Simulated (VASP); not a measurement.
## LaP (strained zincblende), PBE single-point calculation: VASP's output and the unnamed code's

POSCAR

```
La P
 1.0000000000000000
     0.0000000000000000    3.3164089844000002    3.4490653438000001
     3.3164089844000002    0.0000000000000000    3.4490653438000001
     3.3164089844000002    3.3164089844000002    0.0000000000000000
 La  P
   1   1
Cartesian
  0.0000000000000000  0.0000000000000000  0.0000000000000000
  1.6582044921999999  1.6582044921999999  1.7245326718999998
```

VASP ran with the recommended PBE PAW datasets (16 valence electrons in the cell).

From OUTCAR

```
k-points           NKPTS =     30   k-points in BZ     NKDIM =     30   number of bands    NBANDS=     15

   NELECT =      16.0000    total number of electrons

   dimension x,y,z NGX =    36 NGY =   36 NGZ =   36
   dimension x,y,z NGXF=    72 NGYF=   72 NGZF=   72

  energy-cutoff  :      520.00
  volume of cell :       75.87
      direct lattice vectors                 reciprocal lattice vectors
     0.000000000  3.316408984  3.449065344    -0.150765482  0.150765482  0.144966810
     3.316408984  0.000000000  3.449065344     0.150765482 -0.150765482  0.144966810
     3.316408984  3.316408984  0.000000000     0.150765482  0.150765482 -0.144966810

 k-points in reciprocal lattice and weights: KPOINTS created by Atomic Simulation Env
   0.00000000  0.00000000  0.00000000       0.005
   0.16666667  0.00000000  0.00000000       0.037
   0.33333333  0.00000000  0.00000000       0.037
   0.50000000 -0.00000000  0.00000000       0.019
   0.16666667  0.16666667  0.00000000       0.009
   0.33333333  0.16666667  0.00000000       0.037
   0.50000000  0.16666667  0.00000000       0.037
  -0.33333333  0.16666667  0.00000000       0.037
   ...

 E-fermi :   3.9363

 k-point     1 :       0.0000    0.0000    0.0000
  band No.  band energies     occupation
      1     -28.5366      2.00000
      2     -12.1864      2.00000
      3     -12.1864      2.00000
      4     -12.1810      2.00000
      5      -4.8481      2.00000
      6       2.2835      2.00000
      7       2.3368      2.00000
      8       2.3368      2.00000
      9       5.1756      0.00000
     10       6.1547      0.00000
     11       6.1819      0.00000
     12       6.1819      0.00000
     13       6.3274      0.00000
     14       6.3343      0.00000
     15       6.3343      0.00000

 k-point     2 :       0.1667    0.0000    0.0000
  band No.  band energies     occupation
      1     -28.5337      2.00000
      2     -12.2510      2.00000
      3     -12.1929      2.00000
      4     -12.1915      2.00000
      5      -4.7126      2.00000
      6       2.1621      2.00000
      7       2.4029      2.00000
      8       2.4466      2.00000
      9       5.5614      0.00000
     10       6.0170      0.00000
     11       6.1132      0.00000
     12       6.1555      0.00000
     13       6.2667      0.00000
     14       6.2848      0.00000
     15       6.3335      0.00000

 k-point     3 :       0.3333    0.0000    0.0000
  band No.  band energies     occupation
      1     -28.5278      2.00000
      2     -12.3775      2.00000
      3     -12.2094      2.00000
      4     -12.2059      2.00000
      5      -4.4626      2.00000
      6       2.1874      2.00000
      7       2.5688      2.00000
      8       2.6489      2.00000
      9       5.8358      0.00000
     10       5.9817      0.00000
     11       6.0345      0.00000
     12       6.1147      0.00000
     13       6.2763      0.00000
     14       6.2792      0.00000
     15       6.3360      0.00000

 k-point     4 :       0.5000   -0.0000    0.0000
  band No.  band energies     occupation
      1     -28.5249      2.00000
      2     -12.4382      2.00000
      3     -12.2182      2.00000
      4     -12.2123      2.00000
      5      -4.3497      2.00000
      6       2.3752      2.00000
      7       2.6276      2.00000
      8       2.7358      2.00000
      9       5.8464      0.00000
     10       6.0172      0.00000
     11       6.0400      0.00000
     12       6.0547      0.00000
     13       6.2852      0.00000
     14       6.2881      0.00000
     15       6.3372      0.00000

 k-point     5 :       0.1667    0.1667    0.0000
  band No.  band energies     occupation
      1     -28.5330      2.00000
      2     -12.2512      2.00000
      3     -12.2036      2.00000
      4     -12.2036      2.00000
      5      -4.6649      2.00000
      6       1.9910      2.00000
      7       2.5561      2.00000
      8       2.5561      2.00000
      9       5.5581      0.00000
     10       5.6996      0.00000
     11       6.2036      0.00000
     12       6.2036      0.00000
     13       6.2200      0.00000
     14       6.3380      0.00000
     15       6.3494      0.00000

 k-point     6 :       0.3333    0.1667    0.0000
  band No.  band energies     occupation
      1     -28.5283      2.00000
      2     -12.3446      2.00000
      3     -12.2248      2.00000
      4     -12.2187      2.00000
      5      -4.4498      2.00000
      6       1.9561      2.00000
      7       2.7129      2.00000
      8       2.7899      2.00000
      9       5.4347      0.00000
     10       5.9115      0.00000
     11       6.1299      0.00000
     12       6.1805      0.00000
     13       6.2372      0.00000
     14       6.3080      0.00000
     15       6.3602      0.00000

 ...

  Total       -0.8564001     -0.8564001     -1.0455153      0.0000000      0.0000000      0.0000000
  in kB      -18.0850491    -18.0850491    -22.0786940      0.0000000      0.0000000      0.0000000
  external PRESSURE =     -19.4162641 kB  Pullay stress =       0.0000000 kB

 POSITION                                       TOTAL-FORCE (eV/Angst)
 -----------------------------------------------------------------------------------
      0.00000      0.00000      0.00000         0.000000      0.000000      0.000000
      1.65820      1.65820      1.72453        -0.000000     -0.000000     -0.000000
 -----------------------------------------------------------------------------------
    total drift:                                0.000000      0.000000     -0.000000

  FREE ENERGIE OF THE ION-ELECTRON SYSTEM (eV)
  ---------------------------------------------------
  free  energy   TOTEN  =       -12.5060744955 eV

  energy  without entropy=      -12.5060744955  energy(sigma->0) =      -12.50607450
```

Datasets and cutoffs are each program's own. VASP's cell holds 16 valence electrons and the unnamed code's 16. The unnamed code's stress includes a Pulay correction; VASP's doesn't.

What does the unnamed code give for the same cell and level of theory?

gap between bands v and c 1.48 eV; least direct gap 1.48 eV; pressure -1.9 GPa.

The unnamed code printed

```
SCF 1 converged in 6 iterations: F = -7008.018821 eV  dr2 = 1.41e-9
  greatest PAW one-centre occupation: 0.972 electrons in one spin orbital (limit 2), on the La atom at site 0 (counted from 0), in its partial waves of l = 0
NSCF: frozen V_eff on 8 k-points
SCF converged after 6 iterations
Free energy (F): -7008.018821 eV
Harris-Foulkes:  -7008.018821 eV  (|F-HF|=1.30e-9)
Internal energy: -7008.018821 eV  (E = F + TS)
E sigma→0 (E₀):  -7008.018821 eV
Fermi energy:    6.032990 eV
--- Per-component energies (eV) ---
  E_band       = -94.726144
  E_kinetic    = 259.267335
  E_local      = -593.487769  (includes V_loc(G=0)·N_el)
  E_nonlocal   = 129.895166
  E_hartree    = 193.839146
  E_xc         = -199.634397
  E_vxc        = -206.561137  (∫ρ·V_xc dr)
  E_paw        = -5986.069539  (= ΣΔE_a)
  E_vpaw       = -71.517955  (= ΣTr[D̂ρ^β])
  E_aug_tail   = 0.000003  (compensation charges beyond the density's cutoff)
  E_ewald      = -811.828765
  E_smearing   = -0.000000  (= −TS)
  E_closure    = -0.000000  (closes the sum)
  Σ components = -7008.018821   (vs F -7008.018821, Δ=0.00e0)
--- Forces (eV/Å), atoms counted from 1 ---
  atom   1  La    -0.00000000    -0.00000000     0.00000000
  atom   2  P     -0.00000000     0.00000000     0.00000000
  max |Σ_I F_I| component: 7.98e-17 eV/Å
--- Stress (GPa, compression-positive) ---
       -1.748969       0.000000       0.000000
        0.000000      -1.748969       0.000000
        0.000000       0.000000      -2.142805
  P = ⅓ Tr σ = -1.8802 GPa (-18.802 kbar)
--- Band table (eV; the first three rows and the last of 30) ---
  k-point 0: bands = ["-26.7112", "-10.3536", "-10.3536", "-10.3485", "-3.0414", "4.0916", "4.1449", "4.1449", "6.9612", "7.9011", "7.9269", "7.9269"]
  k-point 1: bands = ["-26.7083", "-10.4187", "-10.3602", "-10.3590", "-2.9050", "3.9705", "4.2113", "4.2549", "7.3344", "7.7931", "7.8746", "7.9015"]
  k-point 2: bands = ["-26.7024", "-10.5459", "-10.3770", "-10.3733", "-2.6535", "3.9981", "4.3778", "4.4576", "7.5977", "7.7486", "7.7983", "7.8607"]
  k-point 29: bands = ["-26.6969", "-10.6148", "-10.4225", "-10.4225", "-2.3443", "3.4527", "5.2741", "5.2741", "6.8091", "7.6786", "7.8606", "7.9300"]
```

Cost: the PBE single point behind this (2 atoms in its input) needed 51 s on one MPI rank of Intel Xeon Platinum 8488C. Command: `mpirun -np 1 vasp_std`. The host was shared with other jobs.
